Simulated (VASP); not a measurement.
Computed with PBE GGA, VASP's PBE PAW potentials (set 64) (plane waves; VASP).

Input for VASP

File POSCAR:
```
GeS
1
   10.8235423686     0.0000000000     0.0000000000
    0.0000000000     3.7392184800    -0.0000000000
    0.0000000000     0.0000000000     4.2929998933
Ge S
4 4
Direct
  0.8736910950   0.2500000000   0.3769859219
  0.1263089050   0.7500000000   0.6230140781
  0.6263089050   0.7500000000   0.8769859219
  0.3736910950   0.2500000000   0.1230140781
  0.6526097742   0.2500000000   0.5027580349
  0.3473902258   0.7500000000   0.4972419651
  0.8473902258   0.7500000000   0.0027580349
  0.1526097742   0.2500000000   0.9972419651
```

### INCAR
```
SYSTEM = GeS
PREC = Accurate
ENCUT = 480
EDIFF = 1E-6
NELM = 100
ALGO = Normal
LREAL = .FALSE.
LASPH = .TRUE.
ISMEAR = 0
SIGMA = 0.05
GGA = PE
LMAXMIX = 4
LWAVE = .FALSE.
LCHARG = .FALSE.
IBRION = 2
ISIF = 3
NSW = 60
EDIFFG = -0.02
```

KPOINTS:
```
Automatic mesh
0
Gamma
2 6 5
0 0 0
```

POTCAR, in this order: Ge S (PBE.64 set). Program: vasp_std.

Output of the run:

OSZICAR:
```
...
DAV:   5    -0.365712824992E+02   -0.20113E-05   -0.88073E-06  1410   0.158E-02    0.751E-03
DAV:   6    -0.365712829405E+02   -0.44131E-06   -0.61589E-07   788   0.420E-03
   4 F= -.36571283E+02 E0= -.36571283E+02  d E =-.159651E-02
       N       E                     dE             d eps       ncg     rms          rms(c)
DAV:   1    -0.365743385764E+02   -0.30561E-02   -0.28828E-01  1202   0.251E+00    0.367E-01
DAV:   2    -0.365738601123E+02    0.47846E-03   -0.11162E-02  1573   0.573E-01    0.158E-01
DAV:   3    -0.365734424693E+02    0.41764E-03   -0.83134E-04  1606   0.143E-01    0.853E-02
DAV:   4    -0.365733610825E+02    0.81387E-04   -0.41460E-04  1614   0.998E-02    0.199E-02
DAV:   5    -0.365733691309E+02   -0.80484E-05   -0.41556E-05  1429   0.343E-02    0.163E-02
DAV:   6    -0.365733709242E+02   -0.17932E-05   -0.32626E-06  1224   0.915E-03    0.777E-03
DAV:   7    -0.365733715752E+02   -0.65101E-06   -0.12362E-06   734   0.632E-03
   5 F= -.36573372E+02 E0= -.36573372E+02  d E =-.368514E-02
       N       E                     dE             d eps       ncg     rms          rms(c)
DAV:   1    -0.365756849700E+02   -0.23140E-02   -0.11583E+00  1217   0.504E+00    0.747E-01
DAV:   2    -0.365736245120E+02    0.20605E-02   -0.44963E-02  1580   0.115E+00    0.316E-01
DAV:   3    -0.365719126847E+02    0.17118E-02   -0.33622E-03  1608   0.287E-01    0.170E-01
DAV:   4    -0.365715625198E+02    0.35016E-03   -0.16622E-03  1622   0.200E-01    0.407E-02
DAV:   5    -0.365715916017E+02   -0.29082E-04   -0.16613E-04  1452   0.686E-02    0.322E-02
DAV:   6    -0.365715982911E+02   -0.66893E-05   -0.14628E-05  1694   0.184E-02    0.157E-02
DAV:   7    -0.365716001639E+02   -0.18728E-05   -0.52292E-06  1273   0.114E-02    0.306E-03
DAV:   8    -0.365716002942E+02   -0.13025E-06   -0.12274E-06   737   0.599E-03
   6 F= -.36571600E+02 E0= -.36571600E+02  d E =-.191386E-02
       N       E                     dE             d eps       ncg     rms          rms(c)
DAV:   1    -0.365758859434E+02   -0.42858E-02   -0.60004E-01  1209   0.362E+00    0.523E-01
DAV:   2    -0.365747899471E+02    0.10960E-02   -0.23146E-02  1571   0.827E-01    0.233E-01
DAV:   3    -0.365738820546E+02    0.90789E-03   -0.17823E-03  1594   0.209E-01    0.126E-01
DAV:   4    -0.365736754654E+02    0.20659E-03   -0.86994E-04  1603   0.144E-01    0.294E-02
DAV:   5    -0.365736873828E+02   -0.11917E-04   -0.88378E-05  1469   0.499E-02    0.240E-02
DAV:   6    -0.365736897742E+02   -0.23914E-05   -0.72403E-06  1568   0.129E-02    0.122E-02
DAV:   7    -0.365736896148E+02    0.15938E-06   -0.23864E-06   824   0.828E-03
   7 F= -.36573690E+02 E0= -.36573690E+02  d E =-.400318E-02
       N       E                     dE             d eps       ncg     rms          rms(c)
DAV:   1    -0.365745328326E+02   -0.84306E-03   -0.22997E-02  1200   0.700E-01    0.937E-02
DAV:   2    -0.365745493598E+02   -0.16527E-04   -0.15106E-03  1603   0.201E-01    0.406E-02
DAV:   3    -0.365745154087E+02    0.33951E-04   -0.60718E-05  1508   0.401E-02    0.245E-02
DAV:   4    -0.365745012179E+02    0.14191E-04   -0.19120E-05  1548   0.214E-02    0.123E-02
DAV:   5    -0.365744988591E+02    0.23588E-05   -0.71778E-06  1406   0.127E-02    0.638E-03
DAV:   6    -0.365744988644E+02   -0.53701E-08   -0.36916E-07   712   0.353E-03
   8 F= -.36574499E+02 E0= -.36574499E+02  d E =-.809250E-03
       N       E                     dE             d eps       ncg     rms          rms(c)
DAV:   1    -0.365763265897E+02   -0.18277E-02   -0.20616E-01  1200   0.210E+00    0.279E-01
DAV:   2    -0.365764716093E+02   -0.14502E-03   -0.13492E-02  1603   0.601E-01    0.123E-01
DAV:   3    -0.365761636659E+02    0.30794E-03   -0.52807E-04  1506   0.119E-01    0.753E-02
DAV:   4    -0.365760341626E+02    0.12950E-03   -0.18099E-04  1559   0.656E-02    0.369E-02
DAV:   5    -0.365760163114E+02    0.17851E-04   -0.66254E-05  1552   0.384E-02    0.194E-02
DAV:   6    -0.365760166355E+02   -0.32410E-06   -0.37768E-06  1314   0.106E-02
   9 F= -.36576017E+02 E0= -.36576017E+02  d E =-.232702E-02
       N       E                     dE             d eps       ncg     rms          rms(c)
DAV:   1    -0.365761455186E+02   -0.12921E-03   -0.82160E-01  1200   0.419E+00    0.558E-01
DAV:   2    -0.365767064714E+02   -0.56095E-03   -0.53660E-02  1602   0.120E+00    0.247E-01
DAV:   3    -0.365754811705E+02    0.12253E-02   -0.21112E-03  1500   0.237E-01    0.152E-01
DAV:   4    -0.365749603455E+02    0.52083E-03   -0.72432E-04  1550   0.131E-01    0.731E-02
DAV:   5    -0.365748914707E+02    0.68875E-04   -0.27611E-04  1551   0.783E-02    0.393E-02
DAV:   6    -0.365748930245E+02   -0.15538E-05   -0.16422E-05  1464   0.220E-02    0.197E-02
DAV:   7    -0.365748933441E+02   -0.31964E-06   -0.18200E-06   946   0.755E-03
  10 F= -.36574893E+02 E0= -.36574893E+02  d E =-.120373E-02
       N       E                     dE             d eps       ncg     rms          rms(c)
DAV:   1    -0.365769249423E+02   -0.20319E-02   -0.41096E-01  1200   0.295E+00    0.392E-01
DAV:   2    -0.365771493156E+02   -0.22437E-03   -0.26797E-02  1603   0.845E-01    0.166E-01
DAV:   3    -0.365765278739E+02    0.62144E-03   -0.10555E-03  1506   0.168E-01    0.105E-01
DAV:   4    -0.365762925299E+02    0.23534E-03   -0.33955E-04  1567   0.898E-02    0.559E-02
DAV:   5    -0.365762608789E+02    0.31651E-04   -0.12602E-04  1527   0.532E-02    0.263E-02
DAV:   6    -0.365762619416E+02   -0.10627E-05   -0.73258E-06  1438   0.146E-02    0.128E-02
DAV:   7    -0.365762621668E+02   -0.22524E-06   -0.78264E-07   737   0.511E-03
  11 F= -.36576262E+02 E0= -.36576262E+02  d E =-.257255E-02
       N       E                     dE             d eps       ncg     rms          rms(c)
DAV:   1    -0.365793771333E+02   -0.31152E-02   -0.85903E-02  1217   0.136E+00    0.327E-01
DAV:   2    -0.365772041038E+02    0.21730E-02   -0.65843E-03  1530   0.398E-01    0.130E-01
DAV:   3    -0.365768536141E+02    0.35049E-03   -0.19412E-03  1338   0.185E-01    0.565E-02
DAV:   4    -0.365767961534E+02    0.57461E-04   -0.19854E-04  1511   0.653E-02    0.300E-02
DAV:   5    -0.365767736267E+02    0.22527E-04   -0.62064E-05  1389   0.357E-02    0.211E-02
DAV:   6    -0.365767745663E+02   -0.93960E-06   -0.27006E-06  1209   0.851E-03
  12 F= -.36576775E+02 E0= -.36576775E+02  d E =-.512399E-03
       N       E                     dE             d eps       ncg     rms          rms(c)
DAV:   1    -0.365767754856E+02   -0.18589E-05   -0.15374E-04  1238   0.572E-02    0.145E-02
DAV:   2    -0.365767717288E+02    0.37568E-05   -0.11727E-05  1482   0.171E-02    0.645E-03
DAV:   3    -0.365767708977E+02    0.83111E-06   -0.40986E-06  1055   0.849E-03
  13 F= -.36576771E+02 E0= -.36576771E+02  d E =-.508731E-03
       N       E                     dE             d eps       ncg     rms          rms(c)
DAV:   1    -0.365767725405E+02   -0.81173E-06   -0.46534E-05  1236   0.324E-02    0.852E-03
DAV:   2    -0.365767712587E+02    0.12819E-05   -0.34672E-06   923   0.926E-03    0.352E-03
DAV:   3    -0.365767711626E+02    0.96066E-07   -0.12195E-06   645   0.510E-03
  14 F= -.36576771E+02 E0= -.36576771E+02  d E =-.508996E-03
       N       E                     dE             d eps       ncg     rms          rms(c)
DAV:   1    -0.365770097949E+02   -0.23854E-03   -0.14152E-02  1200   0.557E-01    0.703E-02
DAV:   2    -0.365770212516E+02   -0.11457E-04   -0.72342E-04  1575   0.144E-01    0.323E-02
DAV:   3    -0.365770064478E+02    0.14804E-04   -0.27373E-05  1636   0.281E-02    0.228E-02
DAV:   4    -0.365769994368E+02    0.70111E-05   -0.19279E-05  1584   0.215E-02    0.596E-03
DAV:   5    -0.365769996150E+02   -0.17822E-06   -0.25871E-06  1002   0.862E-03
  15 F= -.36577000E+02 E0= -.36577000E+02  d E =-.228452E-03
```

OUTCAR:
```
------------------------ aborting loop because EDIFF is reached ----------------------------------------
  FORCE on cell =-STRESS in cart. coord.  units (eV):
  Direction    XX          YY          ZZ          XY          YZ          ZX
  --------------------------------------------------------------------------------------
  Total       -0.0217555     -0.1393537      0.0161893      0.0000000     -0.0000000      0.0000000
  in kB       -0.1975667     -1.2655040      0.1470189      0.0000000     -0.0000000      0.0000000
  external PRESSURE =      -0.4386839 kB  Pullay stress =       0.0000000 kB
  volume of cell :      176.43
      direct lattice vectors                 reciprocal lattice vectors
    10.829740812  0.000000000  0.000000000     0.092338313  0.000000000  0.000000000
     0.000000000  3.693972882  0.000000000     0.000000000  0.270711246 -0.000000000
     0.000000000  0.000000000  4.410155138     0.000000000 -0.000000000  0.226749393
  FREE ENERGIE OF THE ION-ELECTRON SYSTEM (eV)
  ---------------------------------------------------
  free  energy   TOTEN  =       -36.5769996150 eV

  energy  without entropy=      -36.5769996150  energy(sigma->0) =      -36.57699961

 reached required accuracy - stopping structural energy minimisation
```
(Selected blocks of OUTCAR.)

File CONTCAR:
```
GeS
   1.00000000000000
    10.8297408121787289    0.0000000000000000    0.0000000000000000
     0.0000000000000000    3.6939728823422264    0.0000000000000000
     0.0000000000000000    0.0000000000000000    4.4101551383094630
  Ge              S
     4     4
Direct
     0.8729959897409497    0.2500000000000000    0.3734120613462488
     0.1270040102590503    0.7500000000000000    0.6265879386537514
     0.6270040102590503    0.7500000000000000    0.8734120613462486
     0.3729959897409497    0.2500000000000000    0.1265879386537513
     0.6522904063237840    0.2500000000000000    0.5059976720118705
     0.3477095936762158    0.7500000000000000    0.4940023279881296
     0.8477095936762160    0.7500000000000000    0.0059976720118705
     0.1522904063237842    0.2500000000000000    0.9940023279881295
```

**OUTCAR**
```
 val. band max:        3.5944747315   @ k =   0.0000   0.0000   0.0000

 cond. band min:       4.8034068709   @ k =   0.0000   0.0000   0.0000


 Fermi energy:         3.8115593884

 k-point     1 :       0.0000    0.0000    0.0000
  band No.  band energies     occupation
      1     -10.6348      2.00000
      2     -10.3577      2.00000
      3      -9.1002      2.00000
      4      -8.6509      2.00000
      5      -4.3221      2.00000
      6      -3.8182      2.00000
      7      -1.8321      2.00000
      8      -1.4769      2.00000
      9      -1.3708      2.00000
     10      -0.2324      2.00000
     11      -0.0921      2.00000
     12       0.2291      2.00000
     13       0.3584      2.00000
     14       0.6381      2.00000
     15       1.6072      2.00000
     16       1.6730      2.00000
     17       2.0052      2.00000
     18       2.6982      2.00000
     19       2.8685      2.00000
     20       3.5945      2.00000
     21       4.8034      0.00000
     22       6.2073      0.00000
     23       6.3475      0.00000
     24       6.5811      0.00000
     25       6.7770      0.00000

 k-point     2 :       0.5000    0.0000    0.0000
  band No.  band energies     occupation
      1     -10.5137      2.00000
      2     -10.5137      2.00000
      3      -8.8593      2.00000
      4      -8.8593      2.00000
      5      -4.1161      2.00000
      6      -4.1161      2.00000
      7      -1.5436      2.00000
      8      -1.5436      2.00000
      9      -1.0312      2.00000
     10      -1.0312      2.00000
     11       0.3952      2.00000
     12       0.3952      2.00000
     13       0.4783      2.00000
     14       0.4783      2.00000
     15       1.7345      2.00000
     16       1.7345      2.00000
     17       1.8254      2.00000
     18       1.8254      2.00000
     19       3.2639      2.00000
     20       3.2639      2.00000
     21       6.0177      0.00000
     22       6.0177      0.00000
     23       6.1881      0.00000
...
```

Without a dispersion term in the relaxation, distances and binding between the weakly bound layers, chains or molecules are unreliable, and so is what depends on them.

The structure comes from a computed database's GeS entry (Pnma), a phase known from measurement. This run relaxes it. Symmetry was kept, so distortions that lower it aren't found. The start is the result of an earlier pass.
